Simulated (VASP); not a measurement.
These are PBE GGA with D3 dispersion (Becke-Johnson damping), VASP's PBE PAW potentials (set 64) (plane waves; VASP 6.6.1) values and carry that method's errors.

Input for VASP

### INCAR
```
SYSTEM = PbI2 monolayer
PREC = Normal
ENCUT = 400
EDIFF = 1E-5
NELM = 100
ALGO = Normal
LREAL = .FALSE.
LASPH = .TRUE.
ISMEAR = 0
SIGMA = 0.05
GGA = PE
IVDW = 12
LMAXMIX = 4
LWAVE = .TRUE.
LCHARG = .FALSE.
NELMIN = 4
IBRION = 2
ISIF = 4
NSW = 50
EDIFFG = -0.03
```

KPOINTS:
```
Automatic
0
Gamma
 12 12 1
0 0 0
```

POSCAR:
```
PbI2 monolayer
1
    4.5517899809    -0.0000000000     0.0000000000
   -2.2758949904     3.9419659140    -0.0000000000
    0.0000000000     0.0000000000    19.7624836690
I Pb
2 1
Direct
  0.6666670000   0.3333330000   0.4052420000
  0.3333330000   0.6666670000   0.5947580000
  0.0000000000   0.0000000000   0.5000000000
```

POTCAR, in this order: I Pb_d (PBE.64 set). Program: vasp_std.

The resulting files:

OSZICAR:
```
       N       E                     dE             d eps       ncg     rms          rms(c)
DAV:   1     0.216920851499E+03    0.21692E+03   -0.92389E+03   772   0.941E+02
DAV:   2     0.144589808093E+02   -0.20246E+03   -0.19990E+03   942   0.271E+02
DAV:   3    -0.788735249527E+01   -0.22346E+02   -0.22284E+02   808   0.101E+02
DAV:   4    -0.876547060750E+01   -0.87812E+00   -0.87735E+00  1028   0.290E+01
DAV:   5    -0.877478410790E+01   -0.93135E-02   -0.93131E-02   916   0.220E+00    0.341E+00
DAV:   6    -0.858946827640E+01    0.18532E+00   -0.48471E-01   864   0.494E+00    0.232E+00
DAV:   7    -0.859037001181E+01   -0.90174E-03   -0.26121E-01   848   0.269E+00    0.837E-01
DAV:   8    -0.858769051463E+01    0.26795E-02   -0.43086E-02   732   0.176E+00    0.335E-01
DAV:   9    -0.858802361997E+01   -0.33311E-03   -0.30104E-03   740   0.414E-01    0.118E-01
DAV:  10    -0.858820283560E+01   -0.17922E-03   -0.41730E-04   740   0.182E-01    0.383E-02
DAV:  11    -0.858824628049E+01   -0.43445E-04   -0.29468E-05   792   0.441E-02    0.200E-02
DAV:  12    -0.858830453445E+01   -0.58254E-04   -0.21674E-05   598   0.289E-02    0.750E-03
DAV:  13    -0.858831354752E+01   -0.90131E-05   -0.10928E-06   444   0.968E-03
   1 F= -.92443704E+01 E0= -.92443704E+01  d E =-.924437E+01
       N       E                     dE             d eps       ncg     rms          rms(c)
DAV:   1    -0.859004637494E+01   -0.17418E-02   -0.61283E-02   694   0.159E+00    0.101E-01
DAV:   2    -0.859003662047E+01    0.97545E-05   -0.30713E-03   802   0.467E-01    0.616E-02
DAV:   3    -0.858991558022E+01    0.12104E-03   -0.13826E-04   908   0.149E-01    0.279E-02
DAV:   4    -0.858988231739E+01    0.33263E-04   -0.38493E-05   756   0.834E-02    0.605E-03
DAV:   5    -0.858988050009E+01    0.18173E-05   -0.12385E-05   466   0.289E-02
   2 F= -.92457898E+01 E0= -.92457898E+01  d E =-.141937E-02
       N       E                     dE             d eps       ncg     rms          rms(c)
DAV:   1    -0.859410120541E+01   -0.42189E-02   -0.55334E-01   684   0.476E+00    0.304E-01
DAV:   2    -0.859379297571E+01    0.30823E-03   -0.28036E-02   806   0.130E+00    0.185E-01
DAV:   3    -0.859262645396E+01    0.11665E-02   -0.12331E-03   888   0.378E-01    0.842E-02
DAV:   4    -0.859231745151E+01    0.30900E-03   -0.38139E-04  1018   0.227E-01    0.193E-02
DAV:   5    -0.859230527603E+01    0.12175E-04   -0.48299E-05   776   0.538E-02    0.145E-02
DAV:   6    -0.859231564542E+01   -0.10369E-04   -0.86581E-06   520   0.162E-02    0.440E-03
DAV:   7    -0.859233358448E+01   -0.17939E-04   -0.60927E-06   466   0.131E-02    0.426E-03
DAV:   8    -0.859238717972E+01   -0.53595E-04   -0.11315E-05   562   0.152E-02    0.118E-03
DAV:   9    -0.859239588183E+01   -0.87021E-05   -0.62835E-07   496   0.527E-03
   3 F= -.92478378E+01 E0= -.92478378E+01  d E =-.346737E-02
```

File OUTCAR:
```
------------------------ aborting loop because EDIFF is reached ----------------------------------------
 Edisp (eV)   -0.65544
  FORCE on cell =-STRESS in cart. coord.  units (eV):
  Direction    XX          YY          ZZ          XY          YZ          ZX
  --------------------------------------------------------------------------------------
  Total       0.07931     0.07931     0.04462     0.00000    -0.00000     0.00000
  in kB       0.35834     0.35834     0.20160     0.00000    -0.00000     0.00000
  external pressure =        0.31 kB  Pullay stress =        0.00 kB
  volume of cell :      354.60
      direct lattice vectors                 reciprocal lattice vectors
     4.537880704  0.000000000  0.000000000     0.220367186  0.127229049  0.000000000
    -2.268940352  3.929920132  0.000000000    -0.000000000  0.254458097 -0.000000000
    -0.000000000  0.000000000 19.883819195     0.000000000  0.000000000  0.050292149
  FREE ENERGIE OF THE ION-ELECTRON SYSTEM (eV)
  ---------------------------------------------------
  free  energy   TOTEN  =        -9.2478377957 eV

  energy  without entropy=       -9.2478377957  energy(sigma->0) =       -9.24783780

 reached required accuracy - stopping structural energy minimisation
```
(Selected blocks of OUTCAR.)

**CONTCAR**
```
PbI2 monolayer
   1.00000000000000
     4.5378807042273976    0.0000000000009506    0.0000000000000000
    -2.2689403520630278    3.9299201317684771    0.0000000000000000
    -0.0000000000000000    0.0000000000000000   19.8838191946178533
  I               Pb
     2     1
Direct
     0.6666669999999968    0.3333330000000032    0.4041111614138635
     0.3333330000000032    0.6666669999999968    0.5958888385861365
     0.0000000000000000    1.0000000000000000    0.5000000000000000
```

The cell is a sheet with vacuum, built from PbI2 (1T layered).
